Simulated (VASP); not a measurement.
# BPd3Se (Pm-3m) in VASP: notebook

Aim: see how the results for BPd3Se move with the level of theory and the settings. Levels: PBE+D3(BJ), PBE. Tasks: relaxation of cell and atoms, single point.

All numbers are computed with VASP 6.6.1; they aren't measurements. Logs are shortened: lines on timing, memory, paths and dates and some standing lists are left out, and cuts for length are marked.

## Step 1: The cell of the first run

The structure is cubic, space group Pm-3m (No. 221). Conventional cell: a = 4.047 Å, b = 4.047 Å, c = 4.047 Å, α = 90.00°, β = 90.00°, γ = 90.00°. Within 3.8 Å of Se (site symmetry m-3m) lie 12 Pd at 2.86 Å and 8 B at 3.50 Å. Within 2.7 Å of Pd (site symmetry 4/mmm) lie 2 B at 2.02 Å. Within 2.7 Å of B (site symmetry m-3m) lie 6 Pd at 2.02 Å.

## Step 2: Relaxation of cell and atoms, PBE+D3(BJ)

The input, INCAR:

```
PREC = Accurate
ENCUT = 500
EDIFF = 1E-7
ISMEAR = -1
SIGMA = 0.1
LREAL = F
LASPH = T
NELM = 120
ALGO = Normal
ISIF = 3
LWAVE = F
LCHARG = F
GGA = PE
IVDW = 12
IBRION = 2
NSW = 60
EDIFFG = -0.05
GGA_COMPAT = F
NELMIN = 4
```

The input, KPOINTS:

```
regular mesh
0
Gamma
  5 5 5
```

The input, POSCAR:

```
BPd3Se
1.0
    4.0465100000      0.0000000000      0.0000000000
    0.0000000000      4.0465100000      0.0000000000
    0.0000000000      0.0000000000      4.0465100000
Se Pd B
1 3 1
Direct
    0.0000000000      0.0000000000      0.0000000000
    0.0000000000      0.5000000000      0.5000000000
    0.5000000000      0.0000000000      0.5000000000
    0.5000000000      0.5000000000      0.0000000000
    0.5000000000      0.5000000000      0.5000000000
```

Potentials or basis: VASP PAW PBE potentials, release 64 (Se, Pd, B).

Run with:

```sh
cat potpaw_PBE.64/Se/POTCAR potpaw_PBE.64/Pd/POTCAR potpaw_PBE.64/B/POTCAR > POTCAR
mpirun -np 1 vasp_std > vasp.out
```

OUTCAR:

```text
PREC = Accurate
   ENCUT = 500
   EDIFF = 1E-7
   ISMEAR = -1
   LREAL = F
   LASPH = T
   NELM = 120
   ISIF = 3
   GGA = PE
   IVDW = 12
   IBRION = 2
   NSW = 60
   EDIFFG = -0.05
   NELMIN = 4
 IVDW          = 12

 ion  position               nearest neighbor table
   1  0.000  0.000  0.000-   2 2.86   3 2.86   4 2.86   2 2.86   3 2.86   2 2.86   4 2.86   2 2.86
                             3 2.86   4 2.86   3 2.86   4 2.86
   2  0.000  0.500  0.500-   5 2.02   5 2.02   4 2.86   1 2.86   1 2.86   4 2.86   1 2.86   3 2.86
                             1 2.86   3 2.86   4 2.86   3 2.86   4 2.86   3 2.86
   3  0.500  0.000  0.500-   5 2.02   5 2.02   4 2.86   1 2.86   1 2.86   4 2.86   2 2.86   4 2.86
                             2 2.86   4 2.86   1 2.86   2 2.86   1 2.86   2 2.86
   4  0.500  0.500  0.000-   5 2.02   5 2.02   3 2.86   1 2.86   2 2.86   3 2.86   2 2.86   1 2.86
                             3 2.86   3 2.86   1 2.86   2 2.86   2 2.86   1 2.86
   5  0.500  0.500  0.500-   2 2.02   3 2.02   4 2.02   4 2.02   3 2.02   2 2.02

  LATTYP: Found a simple cubic cell.
 ALAT       =     4.0465100000

  Lattice vectors:

 A1 = (   4.0465100000,   0.0000000000,   0.0000000000)
 A2 = (   0.0000000000,   4.0465100000,   0.0000000000)
 A3 = (   0.0000000000,   0.0000000000,   4.0465100000)

Analysis of symmetry for initial positions (statically):
=====================================================================
 Subroutine PRICEL returns:
 Original cell was already a primitive cell.

 Routine SETGRP: Setting up the symmetry group for a
 simple cubic supercell.

 Subroutine GETGRP returns: Found 48 space group operations
 (whereof 48 operations were pure point group operations)
 out of a pool of 48 trial point group operations.

The static configuration has the point symmetry O_h .

Analysis of symmetry for dynamics (positions and initial velocities):
=====================================================================
 Subroutine PRICEL returns:
 Original cell was already a primitive cell.

 Routine SETGRP: Setting up the symmetry group for a
 simple cubic supercell.

 Subroutine GETGRP returns: Found 48 space group operations
 (whereof 48 operations were pure point group operations)
 out of a pool of 48 trial point group operations.

The dynamic configuration has the point symmetry O_h .

 Subroutine INISYM returns: Found 48 space group operations
 (whereof 48 operations are pure point group operations),
 and found     1 'primitive' translations

[... 63 lines left out ...]
  0.200000  0.200000  0.200000      8.000000
  0.400000  0.200000  0.200000     24.000000
  0.400000  0.400000  0.200000     24.000000
  0.400000  0.400000  0.400000      8.000000
   k-points           NKPTS =     10   k-points in BZ     NKDIM =     10   number of bands    NBANDS=     23
   number of dos      NEDOS =    301   number of ions     NIONS =      5
   total plane-waves  NPLWV =  27000
   dimension x,y,z NGX =    30 NGY =   30 NGZ =   30
   dimension x,y,z NGXF=    60 NGYF=   60 NGZF=   60
   ions per type =               1   3   1
   NGX,Y,Z   is equivalent  to a cutoff of  12.33, 12.33, 12.33 a.u.
   NGXF,Y,Z  is equivalent  to a cutoff of  24.65, 24.65, 24.65 a.u.
 SYSTEM =  unknown system
   PREC   = accura    normal or accurate (medium, high low for compatibility)
   ISTART =      0    job   : 0-new  1-cont  2-samecut
   ICHARG =      2    charge: 1-file 2-atom 10-const
   ISPIN  =      1    spin polarized calculation?
   LNONCOLLINEAR =      F non collinear calculations
   LSORBIT =      F    spin-orbit coupling
   LASPH  =      T    aspherical Exc in radial PAW
   ENCUT  =  500.0 eV  36.75 Ry    6.06 a.u.   7.38  7.38  7.38*2*pi/ulx,y,z
   NELM   =    120;   NELMIN=  4; NELMDL= -5     # of ELM steps
   EDIFF  = 0.1E-06   stopping-criterion for ELM
   LREAL  =      F    real-space projection
   EDIFFG = -.5E-01   stopping-criterion for IOM
   NSW    =     60    number of steps for IOM
   IBRION =      2    ionic relax: 0-MD 1-quasi-New 2-CG
   NFREE  =      1    steps in history (QN), initial steepest desc. (CG)
   ISIF   =      3    stress and relaxation
   ISYM   =      2    0-nonsym 1-usesym 2-fastsym
   POTIM  = 0.5000    time-step for ionic-motion
   TEBEG  =    0.0;   TEEND  =   0.0 temperature during run
   PSTRESS=    0.0 pullay stress
   NELECT =      39.0000    total number of electrons
   NUPDOWN=      -1.0000    fix difference up-down
   EMIN   =  10.00;   EMAX   =-10.00  energy-range for DOS
   EFERMI =   0.00;   METHOD = LEGACY
   ISMEAR =    -1;   SIGMA  =   0.10  broadening in eV -4-tet -1-fermi 0-gaus
   EFERMI_NEDOS =   21; number of points for ismear=-14 and -15
   IALGO  =     38    algorithm
   IMIX   =      4    mixing-type and parameters
     AMIX     =   0.40;   BMIX     =  1.00
     AMIX_MAG =   1.60;   BMIX_MAG =  1.00
  volume/ion in A,a.u.               =      13.25        89.43
  Fermi-wavevector in a.u.,A,eV,Ry     =   1.371984  2.592674 25.610796  1.882340
  Thomas-Fermi vector in A             =   2.497632
   LORBIT       =      0    0 simple, 1 ext, 2 COOP (PROOUT), +10 PAW based schemes
   GGA     = PE    functional components
   LHFCALC =     F    Hartree Fock is set to
   AEXX    =    0.0000 exact exchange contribution
   IVDW    =    12    specifies the selected vdW correction
   LEPSILON=     F    determine dielectric tensor
   LRPA    =     F    only Hartree local field effects (RPA)
 conjugate gradient relaxation of ions
 non-spin polarized calculation
  energy-cutoff  :      500.00
  volume of cell :       66.26
 maximum number of plane-waves:      1743
 NGX is ok and might be reduce to    30
   NGX = 15   NGY = 15   NGZ = 15

--------------------------------------- Ionic step        1  -------------------------------------------

 number of electron      38.9999986 magnetization

 Free energy of the ion-electron system (eV)
  ---------------------------------------------------
  ext. energy  EPLUGINS =         0.00000000
  ---------------------------------------------------
  free energy    TOTEN  =       -25.47428144 eV

  energy without entropy =      -25.42173846  energy(sigma->0) =      -25.44800995

------------------------ aborting loop because EDIFF is reached ----------------------------------------

 Edisp (eV)   -2.78365

 E8    (eV) :    -1.1809
[... 77 lines left out ...]
--------------------------------------- Ionic step        3  -------------------------------------------

 number of electron      39.0000006 magnetization

 Free energy of the ion-electron system (eV)
  ---------------------------------------------------
  ext. energy  EPLUGINS =         0.00000000
  ---------------------------------------------------
  free energy    TOTEN  =       -26.07624487 eV

  energy without entropy =      -26.01759020  energy(sigma->0) =      -26.04691754

 E-fermi :   8.3032     XC(G=0): -12.1990

 val. band max:        7.9857674534   @ k =   0.4000   0.2000   0.2000
 cond. band min:       8.3393684789   @ k =   0.4000   0.0000   0.0000
 fundamental gap:      0.3536010255
 Fermi energy:         8.3031633898

 k-point     1 :       0.0000    0.0000    0.0000
  band No.  band energies     occupation
      1      -5.5257      2.00000
      2      -1.7759      2.00000
      3       3.7734      2.00000
      4       3.7734      2.00000
      5       3.7734      2.00000
      6       4.4430      2.00000
[... 285 lines left out ...]
  FREE ENERGIE OF THE ION-ELECTRON SYSTEM (eV)
  ---------------------------------------------------
  free  energy   TOTEN  =       -28.5984523826 eV

  energy  without entropy=      -28.5397977166  energy(sigma->0) =      -28.56912505

 reached required accuracy - stopping structural energy minimisation
```

CONTCAR:

```text
BPd3Se
   1.00000000000000
     4.1768208377641711    0.0000000000000000    0.0000000000000000
     0.0000000000000000    4.1768208377641711   -0.0000000000000000
     0.0000000000000000   -0.0000000000000000    4.1768208377641711
  Se              Pd              B
     1     3     1
Direct
     0.0000000000000000    0.0000000000000000    0.0000000000000000
     0.0000000000000000    0.5000000000000000    0.5000000000000000
     0.5000000000000000    0.0000000000000000    0.5000000000000000
     0.5000000000000000    0.5000000000000000    0.0000000000000000
     0.5000000000000000    0.5000000000000000    0.5000000000000000

  0.00000000E+00  0.00000000E+00  0.00000000E+00
  0.00000000E+00  0.00000000E+00  0.00000000E+00
  0.00000000E+00  0.00000000E+00  0.00000000E+00
  0.00000000E+00  0.00000000E+00  0.00000000E+00
  0.00000000E+00  0.00000000E+00  0.00000000E+00
```

Run time: 38 s. Hardware: 1 thread of Intel Xeon 8481C, shared host; peak memory 0.19 GiB.

What came out:

```
Free energy                           : -28.5985 eV
Relaxed volume                        : 14.57 Å³/atom
Relaxed cell                          : a = 4.177 Å, b = 4.177 Å, c = 4.177 Å, α = 90.00°, β = 90.00°, γ = 90.00°
Space group after relaxing (to 0.1 Å) : Pm-3m (No. 221)
Energy gained by relaxing             : 68.1 meV/atom
Ionic steps                           : 3
Pressure after relaxing               : -0.4 GPa
Band gap on the k mesh                : zero (an odd number of electrons rules out a gap without spin polarisation)
Dispersion energy per atom            : -0.504 eV
```

The path:
```csv
step,energy change (eV),largest force (eV/Å),pressure (GPa),volume (Å³)
1,0.0000,0.0000,18.61,66.26
2,0.1421,0.0000,-14.50,82.14
3,-0.3405,0.0000,-0.39,72.87
```

Final structure:
```
Se Pd B
1.0
     4.17682    0.00000    0.00000
     0.00000    4.17682    0.00000
     0.00000    0.00000    4.17682
Se Pd B
1 3 1
Direct
  0.00000 0.00000 0.00000
  0.00000 0.50000 0.50000
  0.50000 0.00000 0.50000
  0.50000 0.50000 0.00000
  0.50000 0.50000 0.50000
```

Levels at points of the mesh, in eV from the Fermi level:
```
           k point  band 18  band 19  band 20  band 21  band 22  band 23
(0.00, 0.00, 0.00)    -0.89    -0.89    -0.75     0.28     0.28     0.28
```

Caveat: the highest band is partly filled, so the run has too few bands.

## Step 3: Single point, PBE

This run uses another cell than the first one, of 15.07 Å³/atom.

The input, INCAR:

```
ALGO = Normal
EDIFF = 1E-6
ENCUT = 500
GGA = PE
GGA_COMPAT = False
ISIF = 2
ISMEAR = -1
LASPH = True
LCHARG = False
LREAL = False
LWAVE = False
NBANDS = 28
NELM = 120
PREC = Accurate
SIGMA = 0.1
```

The input, KPOINTS:

```
k-points
0
Gamma
  5 5 5
```

POSCAR, as its differences from that of step 2:

```diff
@@ -2,5 +2,5 @@
 1.0
-    4.0465100000      0.0000000000      0.0000000000
-    0.0000000000      4.0465100000      0.0000000000
-    0.0000000000      0.0000000000      4.0465100000
+    4.2234593090      0.0000000000      0.0000000000
+    0.0000000000      4.2234593090      0.0000000000
+    0.0000000000      0.0000000000      4.2234593090
 Se Pd B
```

Potentials or basis: VASP PAW PBE potentials, release 64 (Se, Pd, B).

Run with:

```sh
cat potpaw_PBE.64/Se/POTCAR potpaw_PBE.64/Pd/POTCAR potpaw_PBE.64/B/POTCAR > POTCAR
mpirun -np 1 vasp_std > vasp.out
```

Run time: 12 s. Hardware: 1 thread of Intel Xeon (Emerald Rapids), shared host; peak memory 0.18 GiB.

Results (log left out):

| Item | Value |
| --- | --- |
| Free energy | -26.1181 eV |
| Pressure | 0.1 GPa |
| Band gap on the k mesh | zero (an odd number of electrons rules out a gap without spin polarisation) |

Levels at points of the mesh, in eV from the Fermi level:
```
           k point  band 18  band 19  band 20  band 21  band 22  band 23
(0.00, 0.00, 0.00)    -0.86    -0.86    -0.73     0.32     0.32     0.32
```

## Step 4: Relaxation of cell and atoms, PBE

The input, INCAR:

```
SYSTEM = BPd3Se
PREC = Accurate ; ENCUT = 500
EDIFF = 1E-7 ; ISMEAR = -1
SIGMA = 0.1 ; LREAL = .False.
LASPH = .True. ; NELM = 120
ALGO = Normal ; ISIF = 3
LWAVE = .False. ; LCHARG = .False.
GGA = PE ; IBRION = 2
NSW = 60 ; EDIFFG = -0.01
GGA_COMPAT = .False. ; NELMIN = 4
```

The input, KPOINTS:

```
Automatic mesh
0
Gamma
  5 5 5
  0 0 0
```

POSCAR, as its differences from that of step 3:

```diff
@@ -2,5 +2,5 @@
 1.0
-    4.2234593090      0.0000000000      0.0000000000
-    0.0000000000      4.2234593090      0.0000000000
-    0.0000000000      0.0000000000      4.2234593090
+    4.0465100000      0.0000000000      0.0000000000
+    0.0000000000      4.0465100000      0.0000000000
+    0.0000000000      0.0000000000      4.0465100000
 Se Pd B
```

Run with:

```sh
cat potpaw_PBE.64/Se/POTCAR potpaw_PBE.64/Pd/POTCAR potpaw_PBE.64/B/POTCAR > POTCAR
mpirun -np 1 vasp_std > vasp.out
```

Wall time 4.6 min (1 thread of Intel Xeon (Emerald Rapids), shared host); peak memory 0.18 GiB.

The run converged. Its results:

```yaml
Free_energy: -26.1167 eV
Relaxed_volume: 15.07 Å³/atom
Relaxed_cell: a = 4.224 Å, b = 4.224 Å, c = 4.224 Å, α = 90.00°, β = 90.00°, γ = 90.00°
Space_group_after_relaxing_to_0.1_Å: Pm-3m (No. 221)
Energy_gained_by_relaxing: 128.5 meV/atom
Ionic_steps: 17
Pressure_after_relaxing: 0.1 GPa
Band_gap_on_the_k_mesh: zero (an odd number of electrons rules out a gap without spin polarisation)
```

Step by step:
```tsv
step	energy change (eV)	largest force (eV/Å)	pressure (GPa)	volume (Å³)
1	0.0000	0.0000	25.61	66.26
2	0.1296	0.0000	-15.78	88.71
3	-0.6418	0.0000	-0.61	75.70
4	-0.6424	0.0000	-0.12	75.44
5	-0.6423	0.0000	0.25	75.25
6	-0.6423	0.0000	0.25	75.25
7	-0.6423	0.0000	0.24	75.26
8	-0.6423	0.0000	0.24	75.26
9	-0.6423	0.0000	0.24	75.26
10	-0.6423	0.0000	0.24	75.26
11	-0.6423	0.0000	0.23	75.26
12	-0.6423	0.0000	0.23	75.26
13	-0.6424	0.0000	0.23	75.27
14	-0.6424	0.0000	0.22	75.27
15	-0.6424	0.0000	0.20	75.28
16	-0.6424	0.0000	0.16	75.30
17	-0.6424	0.0000	0.09	75.34
```

Final structure:
```
Se Pd B
1.0
     4.22352    0.00000    0.00000
     0.00000    4.22352    0.00000
     0.00000    0.00000    4.22352
Se Pd B
1 3 1
Cartesian
  0.0000 0.0000 0.0000
  4.2235 2.1118 2.1118
  2.1118 0.0000 2.1118
  2.1118 2.1118 0.0000
  2.1118 2.1118 2.1118
```

Levels at points of the mesh, in eV from the Fermi level:
```csv
k point,band 16,band 17,band 18,band 19,band 20,band 21,band 22,band 23
"(0.00, 0.00, 0.00)",-1.93,-0.86,-0.86,-0.86,-0.73,0.32,0.32,0.32
```

Caveat: the highest band is partly filled, so the run has too few bands.

## Step 5: Summary

| task | level | cell | gap on the mesh (eV) | pressure (GPa) | relaxed volume (Å³/atom) |
| --- | --- | --- | --- | --- | --- |
| relaxation of cell and atoms | PBE+D3(BJ) | relaxed from a = 4.047 Å, 5 atoms | none | -0.4 | 14.57 |
| single point | PBE | a = 4.223 Å, 5 atoms | none | 0.1 | - |
| relaxation of cell and atoms | PBE | relaxed from a = 4.047 Å, 5 atoms | none | 0.1 | 15.07 |

Alike in all rows: potentials or basis VASP PAW PBE potentials, release 64 (Se, Pd, B); no spin polarisation; k mesh 5 × 5 × 5; cutoff (eV) 500; smearing fermi-dirac 0.1 eV.

Caveats: the highest band is partly filled, so the run has too few bands (at least some runs).

Total energies depend on the potentials used, so only differences within one code and one set of settings carry meaning.

The gap in the log of VASP goes by the Fermi energy; the results here count the filled bands.